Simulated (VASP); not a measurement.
The input files of a VASP run:

**INCAR**
```
SYSTEM = ZnSe
PREC = Accurate
ENCUT = 400
EDIFF = 1E-6
NELM = 100
ALGO = Normal
LREAL = .FALSE.
LASPH = .TRUE.
ISMEAR = -1
SIGMA = 1.0
GGA = PE
LMAXMIX = 4
LWAVE = .FALSE.
LCHARG = .FALSE.
ISIF = 2
```

KPOINTS:
```
Automatic mesh
0
Gamma
6 6 6
0 0 0
```

POSCAR:
```
ZnSe
1
    0.0000000000     2.8350000000     2.8350000000
    2.8350000000     0.0000000000     2.8350000000
    2.8350000000     2.8350000000     0.0000000000
Zn Se
1 1
Direct
  0.0000000000   0.0000000000   0.0000000000
  0.2500000000   0.2500000000   0.2500000000
```

POTCAR, in this order: Zn Se (PBE.64 set). Program: vasp_std.

Output

standard output:
```
 POSCAR found type information on POSCAR ZnSe
 POSCAR found :  2 types and       2 ions
 Reading from existing POTCAR
 Reading from existing POTCAR
 LDA part: xc-table for (Slater+PW92), standard interpolation
 POSCAR, INCAR and KPOINTS ok, starting setup
 WAVECAR not read
 entering main loop
       N       E                     dE             d eps       ncg     rms          rms(c)
DAV:   1     0.784124717070E+02    0.78412E+02   -0.80554E+03   416   0.133E+03
DAV:   2    -0.188616251697E+01   -0.80299E+02   -0.76897E+02   446   0.248E+02
DAV:   3    -0.673894310993E+01   -0.48528E+01   -0.48097E+01   511   0.641E+01
DAV:   4    -0.678376375078E+01   -0.44821E-01   -0.44790E-01   456   0.654E+00
DAV:   5    -0.678404592246E+01   -0.28217E-03   -0.28205E-03   491   0.474E-01    0.529E+00
DAV:   6    -0.653865402357E+01    0.24539E+00   -0.89061E-01   538   0.325E+01    0.401E+00
DAV:   7    -0.652551803253E+01    0.13136E-01   -0.19131E-01   471   0.653E+00    0.184E+00
DAV:   8    -0.652434611764E+01    0.11719E-02   -0.71370E-03   560   0.105E+00    0.470E-01
DAV:   9    -0.652428185890E+01    0.64259E-04   -0.98733E-04   471   0.369E-01    0.594E-02
DAV:  10    -0.652431017077E+01   -0.28312E-04   -0.19583E-04   485   0.151E-01    0.217E-02
DAV:  11    -0.652431563467E+01   -0.54639E-05   -0.27460E-05   461   0.553E-02    0.290E-03
DAV:  12    -0.652431641876E+01   -0.78408E-06   -0.28431E-06   481   0.127E-02

 -----------------------------------------------------------------------------
|                                                                             |
|               ----> ADVICE to this user running VASP <----                  |
|                                                                             |
|     Your highest band is occupied at some k-points! Unless you are          |
|     performing a calculation for an insulator or semiconductor, without     |
|     unoccupied bands, you have included TOO FEW BANDS!! Please increase     |
|     the parameter NBANDS in file INCAR to ensure that the highest band      |
|     is unoccupied at all k-points. It is always recommended to include      |
|     a few unoccupied bands to accelerate the convergence of                 |
|     molecular-dynamics runs (even for insulators or semiconductors),        |
|     since the presence of unoccupied bands improves wavefunction            |
|     prediction and helps to suppress 'band-crossings'.                      |
|                                                                             |
 -----------------------------------------------------------------------------

   1 F= -.65243164E+01 E0= -.56406551E+01  d E =-.176732E+01
```

OUTCAR:
```
------------------------ aborting loop because EDIFF is reached ----------------------------------------
  FORCE on cell =-STRESS in cart. coord.  units (eV):
  Direction    XX          YY          ZZ          XY          YZ          ZX
  --------------------------------------------------------------------------------------
  Total        1.4437382      1.4437382      1.4437382     -0.0000000     -0.0000000      0.0000000
  in kB       50.7586243     50.7586243     50.7586243     -0.0000000     -0.0000000      0.0000000
  external PRESSURE =      50.7586243 kB  Pullay stress =       0.0000000 kB
  volume of cell :       45.57
      direct lattice vectors                 reciprocal lattice vectors
     0.000000000  2.835000000  2.835000000    -0.176366843  0.176366843  0.176366843
     2.835000000  0.000000000  2.835000000     0.176366843 -0.176366843  0.176366843
     2.835000000  2.835000000  0.000000000     0.176366843  0.176366843 -0.176366843
  FREE ENERGIE OF THE ION-ELECTRON SYSTEM (eV)
  ---------------------------------------------------
  free  energy   TOTEN  =        -6.5243164188 eV

  energy  without entropy=       -4.7569937274  energy(sigma->0) =       -5.64065507
```
(Selected blocks of OUTCAR.)

Question: Read the log: what went wrong, and how is it fixed?

Answer: The cause: SIGMA is far too large. The run ends without an error. Against the sound run, the energy per atom (σ→0) increases by 0.187 eV/atom; the pressure rises by 3.02 GPa; the partial occupations make the semiconductor look like a metal, though its band energies hardly change. To mend it, set ISMEAR = 0, set SIGMA = 0.05.

The mended run (PBE GGA, plane waves, VASP's PBE PAW potentials (set 64)) converges, and its OSZICAR ends with
```
   1 F= -.60144845E+01 E0= -.60144845E+01  d E =-.189234E-14
```

The compound is ZnSe in the zinc blende structure. The cell was not relaxed at this level. VASP's warning that the highest band is occupied also comes from the large smearing: the mended run has the same number of bands and no such warning.
